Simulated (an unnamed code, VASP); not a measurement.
# AlAs (AlAs, zinc blende, strained to AlAs (110)): VASP beside the unnamed code, part 2 of 2

Aim: how closely do two programs agree when they are given the same cell, functional and k mesh? The cell is generated by rule, not measured, and may not be a known phase. The structure shown is the end of the unnamed-code relaxation below.

VASP 6.6.1 and the unnamed code.

So far. Step 3 (VASP: single point, PBEsol): The run ends at a pressure of 0.51 GPa, with forces up to 0.0072 eV/Å.

## Step 5: unnamed code: relaxation, PBE

Level of this step: the unnamed code beside VASP: Kohn-Sham DFT, plane waves, PBE (unnamed code).

This run makes the geometry at which the two programs are then compared. The cell compared in this pair holds 92.44 Å³, against 91.08 Å³ for the pair before.

The structure compared here is the end of the unnamed-code relaxation.

The input, input.yaml:

```yaml
crystal:
  lattice:
    - [4.0029314883, 0.0, 0.0]
    - [0.0, 5.661, 0.0]
    - [0.0, 0.0, 4.0029314883]
  atoms:
    - { symbol: Al, position: [0.0, 0.0, 0.0] }
    - { symbol: As, position: [0.5, 0.75, 0.0] }
    - { symbol: Al, position: [0.5, 0.5, 0.5] }
    - { symbol: As, position: [0.0, 0.25, 0.5] }
hamiltonian:
  xc: pbe
kpoints:
  mp_grid: { grid: [8, 6, 8] }
scf:
  occupations: { method: fixed }
  convergence: { dr2_threshold: 1.0e-09 }
output:
  eigenvalues: true
relax:
  cell: { fix: [a, b, alpha, beta, gamma] }
  f_tol: 0.01
  max_steps: 40
checkpoint:
  write: pbe.b.run
  compress: false
  write_wavefunctions: false
```

Launch:

```console
> dft run input.yaml --threads 4 --pin off --max-ram 16384MiB --backend cpu --events-out ev --progress --plain --runs-dir out
```

Numbers of over 12 decimals in the logs are rounded to 6 here.

The program printed:

```text
[...]
Crystal: 4 atoms, lattice volume = 90.709 Å³
Basis set: ecut = 420 eV, 1787 PW (Γ), exchange–correlation on 54×80×54 points (8 copies of the dense FFT grid, shifted against one another)
Bands: 22, of which v1, the nominal top of the filled ones, is band 18 counted from 1 (17 counted from 0)
Symmetry: 8 space group operations
k-points: 100 of 384 (time reversal used)
[...]
--- Relaxed structure (3 steps of the walk, 3 accepted, 1 SCFs on fresh bases) ---
[...]
cell:  # Å, volume = 92.4420 Å³
    - [4.0029314883, 0, 0.0]
    - [0, 5.661, 0.0]
    - [0.0, 0.0, 4.079415]
  atoms:
    - { symbol: Al, position: [3.5488074422934015e-19, 0.00150684, 0.0] }
    - { symbol: As, position: [0.5, 0.748493, 0.0] }
    - { symbol: Al, position: [0.5, 0.501507, 0.5] }
    - { symbol: As, position: [-3.5488074422934015e-19, 0.248493, 0.5] }
[key lines of the parts left out:]
SCF converged after 4 iterations
Free energy (F): -10789.219370 eV
Fermi energy:    6.225229 eV
P = ⅓ Tr σ = 1.1528 GPa (11.528 kbar)
```

Run time: 12 s. Hardware: 4 threads of AMD EPYC 9R14 (Zen 4), shared host; peak memory 0.55 GiB.

## Step 6: VASP: single point, PBE

The same cell, functional and mesh now go to VASP, with its own data sets.

The input, INCAR:

```
SYSTEM = AlAs
PREC = Accurate
ENCUT = 500
EDIFF = 1E-06
NELM = 120
ISMEAR = 0
SIGMA = 0.01
LREAL = .FALSE.
ALGO = Normal
GGA = PE
NBANDS = 14
LORBIT = 11
LWAVE = .FALSE.
LCHARG = .FALSE.
ISIF = 2
LASPH = .TRUE.
GGA_COMPAT = .FALSE.
EFERMI = MIDGAP
KPAR = 2
```

The input, POSCAR:

```
AlAs
1.0
    4.0029314883      0.0000000000      0.0000000000
    0.0000000000      5.6610000000      0.0000000000
    0.0000000000      0.0000000000      4.0794145543
Al As
2 2
Direct
    0.0000000000      0.0015068359      0.0000000000
    0.5000000000      0.5015068359      0.5000000000
    0.5000000000      0.7484931641      0.0000000000
    0.0000000000      0.2484931641      0.5000000000
```

The input, KPOINTS:

```
Automatic mesh
0
Gamma
8 6 8
0 0 0
```

Potentials, in the order of the species: Al and As (PBE family, release 64).

Launch:

```console
> mpirun -np 2 vasp_std
```

The program printed:

```text
[banner, memory and clock lines left out]
running    2 mpi-ranks, on    1 nodes
[...]
LDA part: xc-table for (Slater+PW92), standard interpolation
 POSCAR, INCAR and KPOINTS ok, starting setup
[...]
entering main loop
       N       E                     dE             d eps       ncg     rms          rms(c)
DAV:   1     0.403428380490E+02    0.40343E+02   -0.54809E+03  2800   0.858E+02
DAV:   2    -0.158428762691E+02   -0.56186E+02   -0.51236E+02  3876   0.132E+02
DAV:   3    -0.191610457825E+02   -0.33182E+01   -0.32976E+01  3706   0.330E+01
DAV:   4    -0.192015343458E+02   -0.40489E-01   -0.40479E-01  3174   0.444E+00
[...]
DAV:  10    -0.187649256956E+02   -0.22086E-03   -0.33264E-04  2998   0.112E-01    0.197E-02
DAV:  11    -0.187649228120E+02    0.28836E-05   -0.22436E-05  3496   0.246E-02    0.101E-02
DAV:  12    -0.187649234641E+02   -0.65210E-06   -0.22958E-06  3154   0.974E-03
   1 F= -.18764923E+02 E0= -.18764923E+02  d E =0.000000E+00
```

From OUTCAR (step 6):

```text
  Total        1.2270919      0.9471372      0.1264409      0.0000000      0.0000000      0.0000000
  in kB       21.2676017     16.4155080      2.1914365      0.0000000      0.0000000      0.0000000
  external PRESSURE =      13.2915154 kB  Pullay stress =       0.0000000 kB

 POSITION                                       TOTAL-FORCE (eV/Angst)
 -----------------------------------------------------------------------------------
      0.00000      0.00853      0.00000         0.000000     -0.007547     -0.000000
      2.00147      2.83903      2.03971         0.000000     -0.007547     -0.000000
      2.00147      4.23722      0.00000         0.000000      0.007547      0.000000
      0.00000      1.40672      2.03971         0.000000      0.007547      0.000000
 -----------------------------------------------------------------------------------
    total drift:                                0.000000     -0.000236      0.000000

  FREE ENERGIE OF THE ION-ELECTRON SYSTEM (eV)
  ---------------------------------------------------
  free  energy   TOTEN  =       -18.7649234641 eV

  energy  without entropy=      -18.7649234641  energy(sigma->0) =      -18.76492346

[... 1 part as in an earlier step ...]

[... 2 further parts left out ...]
[key lines of the parts left out:]
E-fermi :   4.4688
```

The run ends at a pressure of 1.33 GPa, with forces up to 0.0075 eV/Å.

## Step 7: Differences

What differs besides the data sets and the points named for the pairs above, as far as they apply: the data sets hold 36 valence electrons in the unnamed code (on its default PAW (the set named soft_2) files) and 16 in VASP. Total energies have different zeros and are not compared.

The two programs side by side:

```
              quantity  unnamed  VASP  difference
        pressure (GPa)    1.15   1.33       -0.18
gap on the k mesh (eV)   1.360  1.350      +0.010
```

A gap on the mesh is an upper bound, since the band edges may lie between its points.

## Step 8: Results

```
difference in gap on the k mesh (single point, PBEsol) : 0.012 eV
difference in gap on the k mesh (single point, PBE)    : 0.0098 eV
```

What this shows: The difference in gap on the k mesh is 0.012 eV (single point, PBEsol), within the 0.08 eV picked in this series as the mark of a large difference. The data sets hold unlike numbers of valence electrons (36 in the unnamed code and 16 in VASP), so part of the differences may come from the potentials. Such differences can come from data sets, numerical settings and the points named under the comparisons, not from the functional's error against experiment.

[Lines on the potential files, build, host, timing and source positions are cut from VASP's logs without a mark.]

[Logs are printed without paths, hosts, clocks, repeated set-up lines and the standing remarks that a program may print on its own settings, such as how far it seeks lower states.]

[Hosts, paths, dates, database ids (printed as entryN), source tags and the programs' standing remarks are cut or masked in the printed files.]

[VASP runs that did not converge can be left out without a line of their own.]
